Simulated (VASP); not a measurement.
These are PBEsol GGA, VASP's PBE PAW potentials (set 64) (plane waves; VASP) values and carry that method's errors.

The input files of a VASP run:

File POSCAR:
```
CdS
1
    2.0199271411    -3.4986162689     0.0000000000
    2.0199271411     3.4986162689     0.0000000000
    0.0000000000     0.0000000000     6.5655199861
Cd S
2 2
Direct
  0.6666670000   0.3333330000   0.5000581752
  0.3333330000   0.6666670000   0.0000581752
  0.6666670000   0.3333330000   0.8769418248
  0.3333330000   0.6666670000   0.3769418248
```

File KPOINTS:
```
Automatic mesh
0
Gamma
6 6 4
0 0 0
```

INCAR:
```
# general
SYSTEM   =  CdS
PREC     =  Accurate
ENCUT    =  500
LREAL    =  .FALSE.
LASPH    =  .TRUE.

# electronic loop
EDIFF    =  1E-6
NELM     =  100
ALGO     =  Normal
LMAXMIX  =  4

# smearing
ISMEAR   =  0
SIGMA    =  0.05

# functional
GGA      =  PS

# ions
IBRION   =  2
NSW      =  40
ISIF     =  3
EDIFFG   =  -0.02
PSTRESS  =  100

# output
LWAVE    =  .FALSE.
LCHARG   =  .FALSE.
```

POTCAR, in this order: Cd S (PBE.64 set). Program: vasp_std.

What VASP printed:

### OSZICAR
```
       N       E                     dE             d eps       ncg     rms          rms(c)
DAV:   1     0.246339831803E+03    0.24634E+03   -0.17775E+04   924   0.148E+03
DAV:   2    -0.815644603760E+00   -0.24716E+03   -0.24174E+03  1020   0.361E+02
DAV:   3    -0.143805592416E+02   -0.13565E+02   -0.13518E+02  1122   0.849E+01
DAV:   4    -0.145281918440E+02   -0.14763E+00   -0.14757E+00  1032   0.881E+00
DAV:   5    -0.145307109548E+02   -0.25191E-02   -0.25189E-02  1134   0.112E+00    0.134E+01
DAV:   6    -0.135638015420E+02    0.96691E+00   -0.23797E+00  1212   0.187E+01    0.101E+01
DAV:   7    -0.135480122275E+02    0.15789E-01   -0.98521E-01  1056   0.605E+00    0.367E+00
DAV:   8    -0.135338198881E+02    0.14192E-01   -0.17878E-01  1130   0.475E+00    0.657E-01
DAV:   9    -0.135324376841E+02    0.13822E-02   -0.24706E-02  1080   0.226E+00    0.193E-01
DAV:  10    -0.135322650061E+02    0.17268E-03   -0.15633E-03  1086   0.513E-01    0.785E-02
DAV:  11    -0.135322974335E+02   -0.32427E-04   -0.15025E-04  1062   0.862E-02    0.520E-02
DAV:  12    -0.135323471714E+02   -0.49738E-04   -0.68442E-05  1032   0.476E-02    0.353E-02
DAV:  13    -0.135323452740E+02    0.18974E-05   -0.33099E-05  1068   0.357E-02    0.627E-03
DAV:  14    -0.135323459158E+02   -0.64176E-06   -0.24870E-06  1058   0.118E-02
   1 F= -.77404526E+01 E0= -.77404526E+01  d E =-.774045E+01
       N       E                     dE             d eps       ncg     rms          rms(c)
DAV:   1    -0.170476384245E+02   -0.35153E+01   -0.83029E+01  1002   0.103E+02    0.146E+01
DAV:   2    -0.132253866419E+02    0.38223E+01   -0.11997E+01  1002   0.527E+01    0.471E+00
DAV:   3    -0.129702041968E+02    0.25518E+00   -0.14219E+00   966   0.982E+00    0.377E+00
DAV:   4    -0.129518723368E+02    0.18332E-01   -0.54277E-02   960   0.266E+00    0.217E+00
DAV:   5    -0.129401064997E+02    0.11766E-01   -0.15697E-02  1022   0.994E-01    0.121E+00
DAV:   6    -0.129391357895E+02    0.97071E-03   -0.48996E-03  1014   0.588E-01    0.147E-01
DAV:   7    -0.129391477195E+02   -0.11930E-04   -0.28233E-04  1088   0.200E-01    0.333E-02
DAV:   8    -0.129391466825E+02    0.10370E-05   -0.98257E-06  1044   0.211E-02    0.707E-03
DAV:   9    -0.129391464489E+02    0.23363E-06   -0.82529E-07   708   0.759E-03
   2 F= -.77355253E+01 E0= -.77355253E+01  d E =0.492724E-02
       N       E                     dE             d eps       ncg     rms          rms(c)
DAV:   1    -0.142616945421E+02   -0.13225E+01   -0.21080E+01   978   0.560E+01    0.804E+00
DAV:   2    -0.134229673836E+02    0.83873E+00   -0.21947E+00   978   0.214E+01    0.334E+00
DAV:   3    -0.133323887313E+02    0.90579E-01   -0.22704E-01  1056   0.494E+00    0.290E+00
DAV:   4    -0.133140810533E+02    0.18308E-01   -0.22991E-02   924   0.102E+00    0.617E-01
DAV:   5    -0.133116106030E+02    0.24705E-02   -0.83582E-03  1134   0.124E+00    0.143E-01
DAV:   6    -0.133116947846E+02   -0.84182E-04   -0.11333E-03   954   0.274E-01    0.905E-02
DAV:   7    -0.133116990490E+02   -0.42643E-05   -0.10656E-05  1110   0.280E-02    0.621E-02
DAV:   8    -0.133116993454E+02   -0.29643E-06   -0.26302E-05  1000   0.496E-02    0.150E-02
DAV:   9    -0.133116993678E+02   -0.22425E-07   -0.26573E-06   866   0.136E-02
   3 F= -.78199222E+01 E0= -.78199222E+01  d E =-.794696E-01
```

File OUTCAR:
```
------------------------ aborting loop because EDIFF is reached ----------------------------------------
  FORCE on cell =-STRESS in cart. coord.  units (eV):
  Direction    XX          YY          ZZ          XY          YZ          ZX
  --------------------------------------------------------------------------------------
  Total        5.4523314      5.4523309      5.4710675      0.0000000      0.0000000      0.0000000
  in kB       99.2817309     99.2817211     99.6228957      0.0000000      0.0000000      0.0000000
  external PRESSURE =      -0.6045508 kB  Pullay stress =     100.0000000 kB
  volume of cell :       87.99
      direct lattice vectors                 reciprocal lattice vectors
     1.984378244 -3.437043770  0.000000000     0.251968092 -0.145473853  0.000000000
     1.984378244  3.437043770  0.000000000     0.251968092  0.145473853  0.000000000
     0.000000000  0.000000000  6.450360324     0.000000000  0.000000000  0.155030099
  FREE ENERGIE OF THE ION-ELECTRON SYSTEM (eV)
  ---------------------------------------------------
  free  energy   TOTEN  =       -13.3116993678 eV

  energy  without entropy=      -13.3116993678  energy(sigma->0) =      -13.31169937
  enthalpy is  TOTEN    =        -7.8199221830 eV   P V=        5.4917771848

 reached required accuracy - stopping structural energy minimisation
```
(Selected blocks of OUTCAR.)

**CONTCAR**
```
CdS
   1.00000000000000
     1.9843782440367790   -3.4370437701547516    0.0000000000000000
     1.9843782440367790    3.4370437701547516    0.0000000000000000
     0.0000000000000000    0.0000000000000000    6.4503603237524434
  Cd              S
     2     2
Direct
     0.6666669999999968    0.3333330000000032    0.5000913031754897
     0.3333330000000032    0.6666669999999968    0.0000913031754897
     0.6666669999999968    0.3333330000000032    0.8769086968245128
     0.3333330000000032    0.6666669999999968    0.3769086968245128
```

### OUTCAR
```
 val. band max:        2.3357755415   @ k =   0.0000   0.0000   0.0000

 cond. band min:       3.6844545402   @ k =   0.0000   0.0000   0.0000


 Fermi energy:         2.5532441793

 k-point     1 :       0.0000    0.0000    0.0000
  band No.  band energies     occupation
      1     -10.8853      2.00000
      2     -10.3121      2.00000
      3      -5.9157      2.00000
      4      -5.9079      2.00000
      5      -5.9079      2.00000
      6      -5.7938      2.00000
      7      -5.7938      2.00000
      8      -5.3228      2.00000
      9      -5.3228      2.00000
     10      -5.1876      2.00000
     11      -5.1876      2.00000
     12      -4.7407      2.00000
     13      -2.9345      2.00000
     14       1.3705      2.00000
     15       1.3705      2.00000
     16       2.2663      2.00000
     17       2.3358      2.00000
     18       2.3358      2.00000
     19       3.6845      0.00000
     20       5.1260      0.00000
     21       8.6458      0.00000
     22       8.6458      0.00000

 k-point     2 :       0.1667    0.0000    0.0000
  band No.  band energies     occupation
      1     -10.7599      2.00000
      2     -10.2585      2.00000
      3      -5.8780      2.00000
      4      -5.8561      2.00000
      5      -5.8314      2.00000
      6      -5.7331      2.00000
      7      -5.7178      2.00000
      8      -5.3558      2.00000
      9      -5.3209      2.00000
     10      -5.2517      2.00000
     11      -5.1753      2.00000
     12      -4.6491      2.00000
     13      -2.6995      2.00000
     14       0.2007      2.00000
     15       0.9639      2.00000
     16       1.0127      2.00000
     17       2.0074      2.00000
     18       2.0926      2.00000
     19       4.8778      0.00000
     20       6.0832      0.00000
     21       7.9087      0.00000
     22       9.0517      0.00000

 k-point     3 :       0.3333    0.0000    0.0000
  band No.  band energies     occupation
      1     -10.4878      2.00000
...
```

Energy and stress use the plane-wave basis of the starting cell.

The compound is CdS in the wurtzite structure. This run relaxes it under an external pressure of 10 GPa. Real CdS turns to the rock-salt structure well below this pressure, so the compressed wurtzite cell is hypothetical here, not the stable phase. Symmetry was kept, so distortions that lower it aren't found.
